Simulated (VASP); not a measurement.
Computed with HSE06 screened hybrid, VASP's PBE PAW potentials (set 64) (plane waves; VASP).

VASP ran on this input.

### INCAR
```
SYSTEM = Al35ZrN35
PREC = Normal
ENCUT = 400
EDIFF = 1E-5
NELM = 50
ALGO = Normal
LREAL = Auto
LASPH = .TRUE.
ISMEAR = 0
SIGMA = 0.05
GGA = PE
LMAXMIX = 4
LWAVE = .FALSE.
LCHARG = .FALSE.
NELMIN = 4
ISYM = 0
NELECT = 293.0
ISPIN = 2
NUPDOWN = 3
MAGMOM = 71*0.0423
LORBIT = 10
HFSCREEN = 0.2
AEXX = 0.25
LHFCALC = .TRUE.
PRECFOCK = Fast
ISIF = 0
```

File KPOINTS:
```
Automatic mesh
0
gamma
 1 1 1
0 0 0
```

**POSCAR**
```
Al35ZrN35
20.0384050
  0.2342136341  -0.4056699132   0.0000000000
  0.2342136341   0.4056699132   0.0000000000
  0.0000000000   0.0000000000   0.5000000058
Al N Zr
35 35 1
Cart
  0.0779622421  -0.0446726119   0.1251251124
  0.0779737763   0.0454165609   0.4998794995
  0.0777131276  -0.0446414313   0.3745987940
  0.0827609554   0.0469328342   0.2489722259
  0.1556376954   0.0905292193   0.1287243705
  0.1559162465   0.1803345677   0.4998511441
  0.1549758975   0.0909220957   0.3745851691
  0.1570213575   0.1754001040   0.2489194925
  0.2339238349   0.2253758420   0.1251176961
  0.2343326391   0.3155461725   0.4999249396
  0.2337764474   0.2256315678   0.3745512631
  0.2331774917   0.3162068949   0.2500253422
  0.1559330456  -0.1801184119   0.1254502477
  0.1552936890  -0.0905804716   0.4994915640
  0.1562697900  -0.1803006986   0.3742340471
  0.1543831677  -0.0911677890   0.2493459538
  0.2334788161  -0.0472029055   0.1219896489
  0.2337529726   0.0453884756   0.4993237363
  0.2345352697  -0.0457681227   0.3772024206
  0.3138085918   0.0919425328   0.1220067768
  0.3122975350   0.1813077860   0.4994632046
  0.3130725224   0.0902778916   0.3771857051
  0.3123544759   0.1824226364   0.2493432494
  0.2348996769  -0.3156358453   0.1262641576
  0.2342559744  -0.2253333379   0.0004427791
  0.2341911673  -0.3152071263   0.3748676586
  0.2349919828  -0.2257341518   0.2495006401
  0.3128017826  -0.1807833697   0.1262475700
  0.3127206306  -0.0907246077   0.0001443888
  0.3121269472  -0.1803187632   0.3748564041
  0.3124546186  -0.0893812908   0.2506753478
  0.3904917957  -0.0450779170   0.1246029580
  0.3910943593   0.0450612027   0.0001321653
  0.3900643413  -0.0448326863   0.3751457367
  0.3898002794   0.0446472565   0.2507007111
  0.0767614604  -0.0456155177   0.2205878842
  0.0777819914   0.0448971687   0.0948673617
  0.0778718152  -0.0449187574   0.4701397315
  0.0770563298   0.0449714497   0.3466915904
  0.1562790268   0.1807443526   0.0948440058
  0.1554212844   0.0906400860   0.4711616133
  0.1558582904   0.1813655652   0.3466800419
  0.2341217728   0.2269134555   0.2205866751
  0.2342745638   0.3155652316   0.0951380112
  0.2340885097   0.2256110441   0.4701135900
  0.2338232237   0.3158574775   0.3457111337
  0.1563606995  -0.1803421781   0.2209378088
  0.1547110620  -0.0908196665   0.0941034931
  0.1563852617  -0.1803755866   0.4697459116
  0.1561711476  -0.0897757349   0.3456366296
  0.2325868193  -0.0550422542   0.2155214375
  0.2352691678   0.0445056475   0.0963017721
  0.2340812175  -0.0459755883   0.4724593652
  0.2341971663   0.0451162706   0.3547949450
  0.3201559892   0.0966458820   0.2154956895
  0.3122288259   0.1819333803   0.0940845301
  0.3130280684   0.0907703488   0.4724366042
  0.3120508617   0.1801781769   0.3456122364
  0.2350310766  -0.3161820544   0.2216429846
  0.2340440977  -0.2252039209   0.0962339529
  0.2342050902  -0.3150621917   0.4706164827
  0.2341139448  -0.2252118395   0.3454549910
  0.3133935765  -0.1806187278   0.2216155783
  0.3129719296  -0.0909092432   0.0949620631
  0.3119607160  -0.1804497145   0.4706050663
  0.3121187804  -0.0902768312   0.3467754222
  0.3904022713  -0.0450278317   0.2198962849
  0.3913751314   0.0449481423   0.0949499141
  0.3903458570  -0.0450244293   0.4706167968
  0.3904413028   0.0453868705   0.3467841627
  0.2338624716   0.0453284326   0.2474328453
```

POTCAR, in this order: Al N Zr_sv (PBE.64 set). Program: vasp_gam. Read from the step before: WAVECAR.

Output of the run:

**OSZICAR**
```
       N       E                     dE             d eps       ncg     rms          rms(c)
DAV:   1    -0.605878051323E+03   -0.60588E+03   -0.17693E+01   904   0.853E+00    0.492E+01
DAV:   2    -0.605996983137E+03   -0.11893E+00   -0.39673E-01   896   0.147E+00    0.340E+01
DAV:   3    -0.605978742176E+03    0.18241E-01   -0.22893E-02   864   0.337E-01    0.209E+01
DAV:   4    -0.605971704604E+03    0.70376E-02   -0.54784E-03   880   0.144E-01    0.124E+01
DAV:   5    -0.605969184568E+03    0.25200E-02   -0.13682E-03   832   0.814E-02    0.723E+00
DAV:   6    -0.605968383812E+03    0.80076E-03   -0.46096E-04   832   0.494E-02    0.417E+00
DAV:   7    -0.605968121951E+03    0.26186E-03   -0.12296E-04   816   0.292E-02    0.239E+00
DAV:   8    -0.605968035973E+03    0.85978E-04   -0.47113E-05   784   0.189E-02    0.138E+00
DAV:   9    -0.605968011727E+03    0.24246E-04   -0.15094E-05   480   0.107E-02    0.800E-01
DAV:  10    -0.605968006274E+03    0.54525E-05   -0.67955E-06   432   0.720E-03
   1 F= -.60596801E+03 E0= -.60596801E+03  d E =-.136074E-22  mag=     3.0000
```

**OUTCAR**
```
------------------------ aborting loop because EDIFF is reached ----------------------------------------
  volume of cell :      764.49
      direct lattice vectors                 reciprocal lattice vectors
     4.693267657 -8.128978018  0.000000000     0.106535582 -0.061508347  0.000000000
     4.693267657  8.128978018  0.000000000     0.106535582  0.061508347  0.000000000
     0.000000000  0.000000000 10.019202616     0.000000000  0.000000000  0.099808342
  FREE ENERGIE OF THE ION-ELECTRON SYSTEM (eV)
  ---------------------------------------------------
  free  energy   TOTEN  =      -605.9680062745 eV

  energy  without entropy=     -605.9680062745  energy(sigma->0) =     -605.96800627

  exchange ACFDT corr.  =         0.00000000  see jH, gK, PRB 81, 115126

 total charge

# of ion       s       p       d       tot
------------------------------------------
    1        0.412   0.448   0.000   0.861
    2        0.414   0.452   0.000   0.866
    3        0.414   0.452   0.000   0.866
    4        0.427   0.410   0.000   0.837
    5        0.422   0.417   0.000   0.839
    6        0.414   0.452   0.000   0.866
    7        0.410   0.453   0.000   0.864
    8        0.427   0.410   0.000   0.837
    9        0.412   0.448   0.000   0.861
   10        0.414   0.451   0.000   0.864
   11        0.414   0.452   0.000   0.866
   12        0.422   0.459   0.000   0.880
   13        0.414   0.449   0.000   0.863
   14        0.415   0.456   0.000   0.872
   15        0.413   0.450   0.000   0.864
   16        0.419   0.463   0.000   0.882
   17        0.413   0.455   0.000   0.868
   18        0.409   0.438   0.000   0.848
   19        0.414   0.455   0.000   0.869
   20        0.413   0.455   0.000   0.868
   21        0.415   0.456   0.000   0.872
   22        0.414   0.455   0.000   0.869
   23        0.419   0.463   0.000   0.882
   24        0.412   0.446   0.000   0.859
   25        0.413   0.449   0.000   0.862
   26        0.417   0.455   0.000   0.872
   27        0.411   0.446   0.000   0.857
   28        0.412   0.447   0.000   0.859
   29        0.415   0.455   0.000   0.869
   30        0.417   0.455   0.000   0.872
   31        0.410   0.450   0.000   0.860
   32        0.413   0.449   0.000   0.862
   33        0.415   0.455   0.000   0.869
   34        0.414   0.451   0.000   0.865
   35        0.410   0.450   0.000   0.860
   36        1.236   2.582   0.000   3.818
   37        1.233   2.589   0.000   3.822
   38        1.229   2.599   0.000   3.828
   39        1.236   2.590   0.000   3.825
   40        1.233   2.589   0.000   3.822
   41        1.229   2.602   0.000   3.831
   42        1.236   2.590   0.000   3.825
   43        1.236   2.583   0.000   3.818
   44        1.229   2.599   0.000   3.828
   45        1.229   2.599   0.000   3.828
   46        1.229   2.600   0.000   3.829
   47        1.233   2.607   0.000   3.840
   48        1.230   2.608   0.000   3.838
   49        1.229   2.601   0.000   3.830
   50        1.228   2.590   0.000   3.818
   51        1.246   2.595   0.000   3.841
   52        1.233   2.563   0.000   3.796
   53        1.229   2.602   0.000   3.831
   54        1.240   2.593   0.000   3.833
   55        1.246   2.595   0.000   3.842
   56        1.230   2.608   0.000   3.838
   57        1.229   2.602   0.000   3.831
   58        1.228   2.590   0.000   3.818
   59        1.235   2.576   0.000   3.811
   60        1.228   2.593   0.000   3.821
   61        1.230   2.601   0.000   3.831
   62        1.229   2.601   0.000   3.830
   63        1.235   2.576   0.000   3.811
   64        1.229   2.602   0.000   3.832
   65        1.230   2.601   0.000   3.831
   66        1.230   2.598   0.000   3.828
   67        1.232   2.599   0.000   3.831
   68        1.229   2.603   0.000   3.832
   69        1.229   2.599   0.000   3.828
   70        1.230   2.598   0.000   3.828
   71        2.203   6.014   1.777   9.994
--------------------------------------------------
tot         59.846 112.542   1.777 174.166

 magnetization (x)

# of ion       s       p       d       tot
------------------------------------------
    1       -0.000  -0.000   0.000  -0.001
    2        0.001   0.002   0.000   0.003
    3        0.000   0.001   0.000   0.001
    4        0.020   0.034   0.000   0.054
    5        0.024   0.037   0.000   0.061
    6        0.001   0.002   0.000   0.003
    7        0.002   0.004   0.000   0.006
    8        0.020   0.034   0.000   0.054
    9       -0.000  -0.000   0.000  -0.001
   10        0.000   0.000   0.000   0.000
   11        0.000   0.001   0.000   0.001
   12        0.001   0.006   0.000   0.007
   13        0.000   0.000   0.000   0.000
   14        0.000   0.000   0.000   0.000
...
```
(Selected blocks of OUTCAR.)

File OUTCAR:
```
 val. band max:        9.2291802874   @ k =   0.0000   0.0000   0.0000

 cond. band min:      10.0825548752   @ k =   0.0000   0.0000   0.0000


 Fermi energy:         9.6364536711

 spin component 1

 k-point     1 :       0.0000    0.0000    0.0000
  band No.  band energies     occupation
      1     -43.8168      1.00000
      2     -20.9074      1.00000
      3     -20.8783      1.00000
      4     -20.7285      1.00000
      5     -11.4481      1.00000
      6     -10.5371      1.00000
      7     -10.4823      1.00000
      8     -10.2229      1.00000
      9     -10.1868      1.00000
     10     -10.1860      1.00000
     11     -10.1590      1.00000
     12     -10.1096      1.00000
     13      -9.9889      1.00000
     14      -9.5392      1.00000
     15      -9.5378      1.00000
     16      -9.5330      1.00000
     17      -9.5139      1.00000
     18      -9.4886      1.00000
     19      -9.4808      1.00000
     20      -9.4627      1.00000
     21      -9.4430      1.00000
     22      -9.4149      1.00000
     23      -9.3895      1.00000
     24      -9.2971      1.00000
     25      -9.2318      1.00000
     26      -9.0058      1.00000
     27      -8.9212      1.00000
     28      -8.9043      1.00000
     29      -8.8798      1.00000
     30      -8.8425      1.00000
     31      -8.8281      1.00000
     32      -8.7362      1.00000
     33      -8.7191      1.00000
     34      -8.7128      1.00000
     35      -8.7080      1.00000
     36      -8.6743      1.00000
     37      -8.6425      1.00000
     38      -8.5415      1.00000
     39      -8.5226      1.00000
     40      -1.2362      1.00000
     41      -0.6873      1.00000
     42      -0.1932      1.00000
     43      -0.1601      1.00000
     44      -0.1322      1.00000
     45      -0.0947      1.00000
     46      -0.0841      1.00000
     47      -0.0522      1.00000
     48      -0.0442      1.00000
     49      -0.0339      1.00000
...
```

The cell is charged, with a uniform compensating background. The supercell is sampled at Γ alone, which is coarse: total energies, pressure and levels can be off, energies of defects by several tenths of an eV.

The cell is a supercell with a defect, built from AlN (wurtzite): Zr_Al-vac_N, charge -1. Its spin is held at three unpaired electrons (a high-spin state), so a state of lower spin may lie lower in energy. The printed band maximum and minimum are the highest filled and lowest empty levels of this cell, not the band edges of pure AlN. The cell's shape comes from a PBE relaxation.
